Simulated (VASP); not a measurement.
**Quasiparticle energies of Te in VASP**

How does the gap of Te change from the starting functional to GW? The cell has space group P3_121. The start is a cell from a database of measured crystal structures.

Program: VASP 6.6.1. Level of theory: PBE; plane waves and PAW (Te_GW), in the first sound run; inputs show where later runs differ. Results are calculated unless marked as measured.

## 1. The structure

It takes space group P3_121 (No. 152, trigonal). Conventional cell: a = 4.457 Å, b = 4.457 Å, c = 5.929 Å, α = 90.00°, β = 90.00°, γ = 120.00°. Nearest to Te lie 2 Te at 2.84 Å.

Structure file:

```
Te
1.0
     4.45720    0.00000    0.00000
    -2.22860    3.86005    0.00000
     0.00000    0.00000    5.92900
Te
3
Direct
  0.26330 0.00000 0.33333
  0.00000 0.26330 0.66667
  0.73670 0.73670 0.00000
```

## 2. Ground state

The orbitals come from a self-consistent PBE run with a tight EDIFF and a narrow smearing. KPOINTS_OPT adds the bands along a path, which shows whether the mesh holds the band edges.

File INCAR:

```
SYSTEM = Te
PREC = Accurate
ENCUT = 300
EDIFF = 1E-08
NELM = 100
ISMEAR = 0
SIGMA = 0.01
LREAL = .FALSE.
ALGO = Normal
GGA = PE
NBANDS = 15
LORBIT = 11
LWAVE = .TRUE.
LCHARG = .FALSE.
KPAR = 4
```

File POSCAR:

```
Te
1.0
    4.4572000000      0.0000000000      0.0000000000
   -2.2286000000      3.8600484297      0.0000000000
    0.0000000000      0.0000000000      5.9290000000
Te
3
Direct
    0.2633000000      0.0000000000      0.3333333333
    0.0000000000      0.2633000000      0.6666666667
    0.7367000000      0.7367000000      0.0000000000
```

File KPOINTS:

```
Automatic mesh
0
Gamma
3 3 4
0 0 0
```

File KPOINTS_OPT:

```
Line mode
12
Line-mode
Reciprocal
  0.00000000   0.00000000   0.00000000 GAMMA
  0.50000000   0.00000000   0.00000000 M

  0.50000000   0.00000000   0.00000000 M
  0.33333333   0.33333333   0.00000000 K

  0.33333333   0.33333333   0.00000000 K
  0.00000000   0.00000000   0.00000000 GAMMA

  0.00000000   0.00000000   0.00000000 GAMMA
  0.00000000   0.00000000   0.50000000 A

  0.00000000   0.00000000   0.50000000 A
  0.50000000   0.00000000   0.50000000 L

  0.50000000   0.00000000   0.50000000 L
  0.33333333   0.33333333   0.50000000 H

  0.33333333   0.33333333   0.50000000 H
  0.00000000   0.00000000   0.50000000 A

  0.50000000   0.00000000   0.50000000 L
  0.50000000   0.00000000   0.00000000 M

  0.33333333   0.33333333   0.00000000 K
  0.33333333   0.33333333   0.50000000 H
```

PAW data sets: Te_GW (PBE family, release 64).

The run is started by

```sh
mpirun -np 8 vasp_std
```

What it wrote:

```text
[banner, memory and clock lines left out]
running    8 mpi-ranks, on    1 nodes
 distrk:  each k-point on    2 cores,    4 groups
 distr:  one band on    1 cores,    2 groups

 POSCAR found type information on POSCAR Te
 POSCAR found :  1 types and       3 ions
|                                                                             |
|           W    W    AA    RRRRR   N    N  II  N    N   GGGG   !!!           |
|           W    W   A  A   R    R  NN   N  II  NN   N  G    G  !!!           |
|           W    W  A    A  R    R  N N  N  II  N N  N  G       !!!           |
|           W WW W  AAAAAA  RRRRR   N  N N  II  N  N N  G  GGG   !            |
|           WW  WW  A    A  R   R   N   NN  II  N   NN  G    G                |
|           W    W  A    A  R    R  N    N  II  N    N   GGGG   !!!           |
|                                                                             |
|     For optimal performance we recommend to set                             |
|       NCORE = 2 up to number-of-cores-per-socket                            |
|     NCORE specifies how many cores store one orbital (NPAR=cpu/NCORE).      |
|     This setting can greatly improve the performance of VASP for DFT.       |
|     The default, NCORE=1 might be grossly inefficient on modern             |
|     multi-core architectures or massively parallel machines. Do your        |
|     Unfortunately you need to use the default for GW and RPA                |
|     calculations (for HF NCORE is supported but not extensively tested      |
|     yet).                                                                   |
|                                                                             |

 LDA part: xc-table for (Slater+PW92), standard interpolation
|                                                                             |
|           W    W    AA    RRRRR   N    N  II  N    N   GGGG   !!!           |
|           W    W   A  A   R    R  NN   N  II  NN   N  G    G  !!!           |
|           W    W  A    A  R    R  N N  N  II  N N  N  G       !!!           |
|           W WW W  AAAAAA  RRRRR   N  N N  II  N  N N  G  GGG   !            |
|           WW  WW  A    A  R   R   N   NN  II  N   NN  G    G                |
|           W    W  A    A  R    R  N    N  II  N    N   GGGG   !!!           |
|                                                                             |
|     The number of bands has been changed from the values supplied in        |
|     The orbitals not found in the WAVECAR file will be initialized with     |
|     random numbers, which is usually adequate. For correlated               |
|     calculations, however, you should redo the groundstate calculation.     |
|     I found NBANDS = 15. Now, NBANDS = 16.                                  |
|                                                                             |

 POSCAR, INCAR and KPOINTS ok, starting setup
 FFT: planning ... GRIDC
 FFT: planning ... GRID_SOFT
 FFT: planning ... GRID
 WAVECAR not read
 entering main loop
       N       E                     dE             d eps       ncg     rms          rms(c)
DAV:   1     0.624417055869E+02    0.62442E+02   -0.49000E+03   320   0.601E+02
DAV:   2    -0.548764924543E+01   -0.67929E+02   -0.63737E+02   504   0.130E+02
DAV:   3    -0.923397981129E+01   -0.37463E+01   -0.37332E+01   376   0.322E+01
DAV:   4    -0.943528667145E+01   -0.20131E+00   -0.20129E+00   552   0.888E+00
DAV:   5    -0.943662916736E+01   -0.13425E-02   -0.13425E-02   392   0.777E-01    0.169E+00
DAV:   6    -0.941109476759E+01    0.25534E-01   -0.19597E-02   464   0.827E-01    0.101E+00
DAV:   7    -0.940427080649E+01    0.68240E-02   -0.35603E-02   456   0.110E+00    0.124E-01
DAV:   8    -0.940444370041E+01   -0.17289E-03   -0.60843E-03   432   0.427E-01    0.337E-02
DAV:   9    -0.940451168438E+01   -0.67984E-04   -0.35906E-04   456   0.131E-01    0.176E-02
DAV:  10    -0.940452203908E+01   -0.10355E-04   -0.51586E-05   472   0.408E-02    0.419E-03
DAV:  11    -0.940452181631E+01    0.22277E-06   -0.41882E-06   432   0.121E-02    0.266E-03
DAV:  12    -0.940452195170E+01   -0.13539E-06   -0.56825E-07   440   0.428E-03    0.619E-04
DAV:  13    -0.940452189535E+01    0.56355E-07   -0.12242E-07   416   0.199E-03    0.227E-04
DAV:  14    -0.940452191181E+01   -0.16468E-07   -0.70677E-09   336   0.554E-04    0.953E-05
DAV:  15    -0.940452192913E+01   -0.17315E-07   -0.11549E-09   280   0.309E-04    0.345E-05
DAV:  16    -0.940452193609E+01   -0.69605E-08   -0.37205E-10   248   0.160E-04
   1 F= -.94045219E+01 E0= -.94045219E+01  d E =-.174281E-23
 Start KPOINTS_OPT (optional k-point list driver)
k-point batch [1-10\108]
       N       E                     dE             ncg
DAV:   1     0.831601130671E+03   -0.83583E+03      320
DAV:   2     0.134136246461E+03   -0.69746E+03      472
DAV:   3     0.899824076870E+02   -0.44154E+02      384
DAV:   4     0.874850470838E+02   -0.24974E+01      544
DAV:   5     0.874710109717E+02   -0.14036E-01      416
DAV:   6     0.874705685551E+02   -0.44242E-03      512
DAV:   7     0.874705649438E+02   -0.36113E-05      424
DAV:   8     0.874705648437E+02   -0.10010E-06      496
DAV:   9     0.874705648427E+02   -0.96583E-09      344
[...]
k-point batch [101-108\108]
       N       E                     dE             ncg
DAV:   1     0.144724378689E+04   -0.28752E+04      256
DAV:   2     0.966435175950E+03   -0.48081E+03      376
DAV:   3     0.940936385934E+03   -0.25499E+02      296
DAV:   4     0.939365174928E+03   -0.15712E+01      424
DAV:   5     0.939352748116E+03   -0.12427E-01      312
DAV:   6     0.939352314981E+03   -0.43314E-03      440
DAV:   7     0.939352311378E+03   -0.36024E-05      328
DAV:   8     0.939352311274E+03   -0.10443E-06      424
DAV:   9     0.939352311273E+03   -0.13599E-08      256
 writing wavefunctions
```

Run time: 5.2 s. Hardware: 8 MPI ranks of Intel Xeon 6975P-C (Granite Rapids), shared host; peak memory 1.1 GiB; 37 s of CPU time.

Lines that name or quote the potential files are left out of all logs, and their timing lines are given in words.

Parts of OUTCAR (step 2):

```text
ion  position               nearest neighbor table
   1  0.263  0.000  0.333-   3 2.84   2 2.84   3 3.49   3 3.49   2 3.49   2 3.49
   2  0.000  0.263  0.667-   3 2.84   1 2.84   3 3.49   3 3.49   1 3.49   1 3.49
   3  0.737  0.737  0.000-   2 2.84   1 2.84   1 3.49   2 3.49   2 3.49   1 3.49

  LATTYP: Found a hexagonal cell.
 ALAT       =     4.4572000000
 C/A-ratio  =     1.3302073050

 Subroutine GETGRP returns: Found  6 space group operations
 (whereof  2 operations were pure point group operations)

The static configuration has the point symmetry C_2 .
 The point group associated with its full space group is D_3 .

 Found     10 irreducible k-points:

   k-points           NKPTS =     10   k-points in BZ     NKDIM =     10   number of bands    NBANDS=     16

   dimension x,y,z NGX =    28 NGY =   28 NGZ =   36
   dimension x,y,z NGXF=    56 NGYF=   56 NGZF=   72

   ENCUT  =  300.0 eV  22.05 Ry    4.70 a.u.   6.29  6.29  8.37*2*pi/ulx,y,z

   NELECT =      18.0000    total number of electrons

 k-points in reciprocal lattice and weights: Automatic mesh
   0.00000000  0.00000000  0.00000000       0.028
   0.33333333  0.00000000  0.00000000       0.167
   0.33333333  0.33333333  0.00000000       0.056
   0.00000000  0.00000000  0.25000000       0.056
   0.33333333  0.00000000  0.25000000       0.167
   0.00000000  0.33333333  0.25000000       0.167
   0.33333333  0.33333333  0.25000000       0.111
   0.00000000  0.00000000  0.50000000       0.028
   0.33333333  0.00000000  0.50000000       0.167
   0.33333333  0.33333333  0.50000000       0.056

 average (electrostatic) potential at core
       1 -89.0628       2 -89.0628       3 -89.0628

 E-fermi :   5.9871

 k-point     1 :       0.0000    0.0000    0.0000
  band No.  band energies     occupation
    ...
      5       3.1187      2.00000
      6       3.1187      2.00000
      7       4.2620      2.00000
      8       4.2620      2.00000
      9       5.1754      2.00000
     10       6.9382      0.00000
     11       6.9382      0.00000
     12       7.5781      0.00000
     13      10.8922      0.00000
     14      10.8922      0.00000
    ...

 k-point     2 :       0.3333    0.0000    0.0000
  band No.  band energies     occupation
    ...
      5       1.7101      2.00000
      6       2.3509      2.00000
      7       3.5542      2.00000
      8       4.8754      2.00000
      9       5.0901      2.00000
     10       6.8417      0.00000
     11       7.0153      0.00000
     12       8.7304      0.00000
     13       9.3453      0.00000
     14      11.8708      0.00000
    ...

 k-point     3 :       0.3333    0.3333    0.0000
  band No.  band energies     occupation
    ...
      5       1.3607      2.00000
      6       2.8633      2.00000
      7       2.8633      2.00000
      8       3.0362      2.00000
      9       3.2921      2.00000
     10       8.7869      0.00000
     11       8.7869      0.00000
     12       9.1459      0.00000
     13      10.7779      0.00000
     14      11.8507      0.00000
    ...

  Total        1.1300829      1.1300829      1.1180021      0.0000000     -0.0000000      0.0000000
  in kB       17.7494359     17.7494359     17.5596917      0.0000000     -0.0000000      0.0000000
  external PRESSURE =      17.6861879 kB  Pullay stress =       0.0000000 kB

  energy-cutoff  :      300.00
  volume of cell :      102.01
      direct lattice vectors                 reciprocal lattice vectors
     4.457200000  0.000000000  0.000000000     0.224356098  0.129532054  0.000000000
    -2.228600000  3.860048430  0.000000000     0.000000000  0.259064107  0.000000000
     0.000000000  0.000000000  5.929000000     0.000000000  0.000000000  0.168662506

 POSITION                                       TOTAL-FORCE (eV/Angst)
 -----------------------------------------------------------------------------------
      1.17358      0.00000      1.97633         0.313881     -0.000000      0.000000
     -0.58679      1.01635      3.95267        -0.156941      0.271829     -0.000000
      1.64181      2.84370      0.00000        -0.156941     -0.271829     -0.000000
 -----------------------------------------------------------------------------------
    total drift:                               -0.000000     -0.000000      0.000000

  FREE ENERGIE OF THE ION-ELECTRON SYSTEM (eV)
  ---------------------------------------------------
  free  energy   TOTEN  =        -9.4045219361 eV

  energy  without entropy=       -9.4045219361  energy(sigma->0) =       -9.40452194

 total charge
# of ion       s       p       d       tot
------------------------------------------
    1        1.668   2.344   0.085   4.097
    2        1.668   2.344   0.085   4.097
    3        1.668   2.344   0.085   4.097
--------------------------------------------------
tot          5.004   7.033   0.254  12.292

[... 3 further parts left out ...]
```

This step gave:

* free energy (TOTEN): -9.405 eV
* Fermi energy: 5.987 eV
* pressure: 1.769 GPa
* least gap on mesh and path: 0.1193 eV
* least direct gap on mesh and path: 0.1437 eV

The highest empty bands on the path are converged less tightly, to about 0.1 eV. Electronic bands along the path, in eV, zero at the valence-band top; v1 is the highest filled band, c1 the lowest empty one:

```
          point     v4     v3     v2     v1    c1    c2    c3    c4
              Γ  -2.82  -1.67  -1.67  -0.76  1.00  1.00  1.64  4.96
0.45 of the way  -3.32  -1.41  -1.06  -0.84  0.89  1.09  1.78  4.01
              M  -3.56  -3.49  -1.14  -0.87  0.90  1.01  3.03  3.74
0.45 of the way  -3.43  -3.37  -1.85  -1.75  1.65  2.01  3.57  3.69
              K  -3.07  -3.07  -2.90  -2.64  2.85  2.85  3.21  4.84
0.45 of the way  -3.09  -1.97  -1.56  -1.56  1.66  1.77  2.10  4.25
              Γ  -2.82  -1.67  -1.67  -0.76  1.00  1.00  1.64  4.96
0.55 of the way  -2.53  -1.48  -1.46  -0.84  0.67  0.69  1.08  4.35
              A  -2.69  -1.36  -1.08  -1.08  0.51  0.58  0.58  4.02
0.55 of the way  -3.24  -2.09  -1.91  -1.27  1.32  1.98  2.17  4.50
              L  -3.68  -2.41  -2.07  -0.24  0.74  1.91  2.55  4.56
0.55 of the way  -4.49  -1.41  -1.19  -0.11  0.68  1.56  2.01  4.98
              H  -5.00  -1.08  -0.02  -0.02  0.12  1.43  1.43  5.87
0.55 of the way  -3.60  -2.01  -1.74  -0.85  0.78  2.05  2.25  4.64
              A  -2.69  -1.36  -1.08  -1.08  0.51  0.58  0.58  4.02
      jump to L  -3.68  -2.41  -2.07  -0.24  0.74  1.91  2.55  4.56
0.45 of the way  -3.57  -1.99  -1.85  -1.42  1.24  2.00  2.51  3.91
              M  -3.56  -3.49  -1.14  -0.87  0.90  1.01  3.03  3.74
      jump to K  -3.07  -3.07  -2.90  -2.64  2.85  2.85  3.21  4.84
0.55 of the way  -4.26  -2.44  -1.37  -0.92  1.57  2.28  2.39  5.40
              H  -5.00  -1.08  -0.02  -0.02  0.12  1.43  1.43  5.87
```

The cell has a gap of 0.119 eV on mesh and path. Spin-orbit coupling is left out, which can shift or reorder these edges. Forces of up to 0.31 eV/Å remain in these settings.

## 3. Empty bands, functional PBE

The next step needs empty bands that the ground-state run didn't converge, so the Hamiltonian is diagonalised exactly for NBANDS bands, in a single step. LOPTICS writes the k-derivatives of the orbitals (WAVEDER), which give the long-wavelength limit of the screening.

File INCAR:

```
SYSTEM = Te
PREC = Accurate
ENCUT = 300
ISMEAR = 0
SIGMA = 0.01
LREAL = .FALSE.
GGA = PE
NBANDS = 520
ALGO = Exact
NELM = 1
LWAVE = .TRUE.
LCHARG = .FALSE.
LOPTICS = .TRUE.
NEDOS = 1000
CSHIFT = 0.1
```

POSCAR is that of step 2.

KPOINTS is that of step 2.

The run is started by

```sh
mpirun -np 8 vasp_std
```

What it wrote:

```text
[banner, memory and clock lines left out]
running    8 mpi-ranks, on    1 nodes
 distrk:  each k-point on    8 cores,    1 groups
 distr:  one band on    1 cores,    8 groups

 POSCAR found type information on POSCAR Te
 POSCAR found :  1 types and       3 ions
 [... a notice as in an earlier step ...]

 LDA part: xc-table for (Slater+PW92), standard interpolation
 found WAVECAR, reading the header
  number of bands has changed, file:    16 present:   520
  trying to continue reading WAVECAR, but it might fail
 POSCAR, INCAR and KPOINTS ok, starting setup
 FFT: planning ... GRIDC
 FFT: planning ... GRID_SOFT
 FFT: planning ... GRID
 reading WAVECAR
 random initialization beyond band           16
 the WAVECAR file was read successfully
 initial charge from wavefunction
 entering main loop
       N       E                     dE             d eps       ncg     rms          rms(c)
DIA:   1    -0.940452193671E+01   -0.94045E+01    0.00000E+00     0   0.000E+00
   1 F= -.94045219E+01 E0= -.94045219E+01  d E =-.139758E-22
 writing wavefunctions
 optical routines
 imaginary and real dielectric function
 recalculating local potential from charge density
 direction            1
 direction            2
 direction            3
```

Elapsed: 5.6 s, on 8 MPI ranks; peak memory 1.4 GiB.

OUTCAR, selected parts (step 3):

```text
 Found     10 irreducible k-points:

   k-points           NKPTS =     10   k-points in BZ     NKDIM =     10   number of bands    NBANDS=    520

   NELECT =      18.0000    total number of electrons

 E-fermi :   5.9887

 k-point     2 :       0.3333    0.0000    0.0000
  band No.  band energies     occupation
    ...
      5       1.7101      2.00000
      6       2.3509      2.00000
      7       3.5542      2.00000
      8       4.8754      2.00000
      9       5.0901      2.00000
     10       6.8417      0.00000
     11       7.0153      0.00000
     12       8.7305      0.00000
     13       9.3453      0.00000
     14      11.8708      0.00000
    ...

  Total        1.1300227      1.1300227      1.1179615     -0.0000000      0.0000000     -0.0000000
  in kB       17.7484899     17.7484899     17.5590542     -0.0000000      0.0000000     -0.0000000
  external PRESSURE =      17.6853447 kB  Pullay stress =       0.0000000 kB

 POSITION                                       TOTAL-FORCE (eV/Angst)
 -----------------------------------------------------------------------------------
      1.17358      0.00000      1.97633         0.313883     -0.000000      0.000000
     -0.58679      1.01635      3.95267        -0.156942      0.271831      0.000000
      1.64181      2.84370      0.00000        -0.156942     -0.271831      0.000000
 -----------------------------------------------------------------------------------
    total drift:                               -0.000000     -0.000000      0.000000

  FREE ENERGIE OF THE ION-ELECTRON SYSTEM (eV)
  ---------------------------------------------------
  free  energy   TOTEN  =        -9.4045219367 eV

  energy  without entropy=       -9.4045219367  energy(sigma->0) =       -9.40452194

 plasma frequency squared (from intraband transitions) (eV^2)
  --------------------------------------------------------------------------------------
       0.000       0.000       0.000
       0.000       0.000       0.000
       0.000       0.000       0.000

[... 14 parts as in an earlier step ...]
```

The gap is read on the k-mesh alone, so it is an upper bound where the band edges lie off the mesh.

A gap read on the k-mesh alone can miss the band edges.

Numbers from this step:

- gap on the k-mesh: 0.1437 eV
- least direct gap on the k-mesh: 0.1437 eV

WAVECAR now holds 520 bands for 18 electrons. Its independent-particle dielectric tensor has xx, yy, zz = 1519.2, 1519.2, 49.0 on this mesh, which isn't tested for convergence in mesh or bands and lacks local fields. A value this large is set by the few k points at the smallest gap, and it enters the screening of any GW step.

[end of part 1 of 4]

[Lines on the potential files, build, host, timing and source positions are cut from VASP's logs without a mark.]

[Logs are printed without paths, hosts, clocks, repeated set-up lines and the standing remarks that a program may print on its own settings, such as how far it seeks lower states.]

[Hosts, paths, dates, database ids (printed as entryN), source tags and the programs' standing remarks are cut or masked in the printed files.]

[Pressures printed for these runs are not shown converged in the cutoff: they can be off by several GPa and have the wrong sign.]

[In band tables of VASP the shares of atoms and orbitals are scaled to a sum of 1 inside the atoms' spheres.]
